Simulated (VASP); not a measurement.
OSZICAR of a VASP run on Ni$_{7}$WS$_{2}$:

### OSZICAR
```
       N       E                     dE             d eps       ncg     rms          rms(c)
DAV:   1    -0.238965662859E+03   -0.23897E+03   -0.11997E-05  4331   0.417E-02    0.563E-02
DAV:   2    -0.238968942415E+03   -0.32796E-02   -0.43047E-03  5680   0.709E-01    0.116E+00
DAV:   3    -0.238965590510E+03    0.33519E-02   -0.52026E-03  5584   0.738E-01    0.355E-01
DAV:   4    -0.238965642039E+03   -0.51529E-04   -0.40366E-04  5617   0.236E-01    0.345E-02
DAV:   5    -0.238965660731E+03   -0.18692E-04   -0.40324E-05  5922   0.746E-02    0.530E-02
DAV:   6    -0.238965654155E+03    0.65762E-05   -0.21444E-05  4900   0.531E-02    0.244E-02
DAV:   7    -0.238965652925E+03    0.12298E-05   -0.51721E-06  4052   0.245E-02    0.956E-03
DAV:   8    -0.238965652830E+03    0.94369E-07   -0.13332E-06  2552   0.113E-02
   1 F= -.25510213E+03 E0= -.25509939E+03  d E =-.821172E-02  mag=    16.8631
```

Q: Which electronic solver shows in the log?

A: It is blocked Davidson (ALGO = Normal, or the opening steps of other solvers). The INCAR had ALGO = Normal.

Q: How was spin treated?

A: Collinear spin (ISPIN = 2): the summary line carries one mag value, 16.86 μB in the cell, which holds four formula units (28 Ni, 4 W and 8 S atoms).

Q: Can the final energy be trusted as converged?

A: The calculation finished and met its thresholds. It stopped with EDIFF = 1E-6, NELM = 100 (PBE GGA with D3 dispersion (Becke-Johnson damping), plane waves, VASP's PBE PAW potentials (set 64)). This is a single-point run at a fixed geometry that is not relaxed: forces of up to 0.52 eV/Å remain, so the energy is converged electronically but is not that of a relaxed interface. The moments were started parallel, and other spin orders were not tried in this run.

The cell is a WS$_2$ layer on a Ni slab, with the Ni strained to fit the shared in-plane lattice.
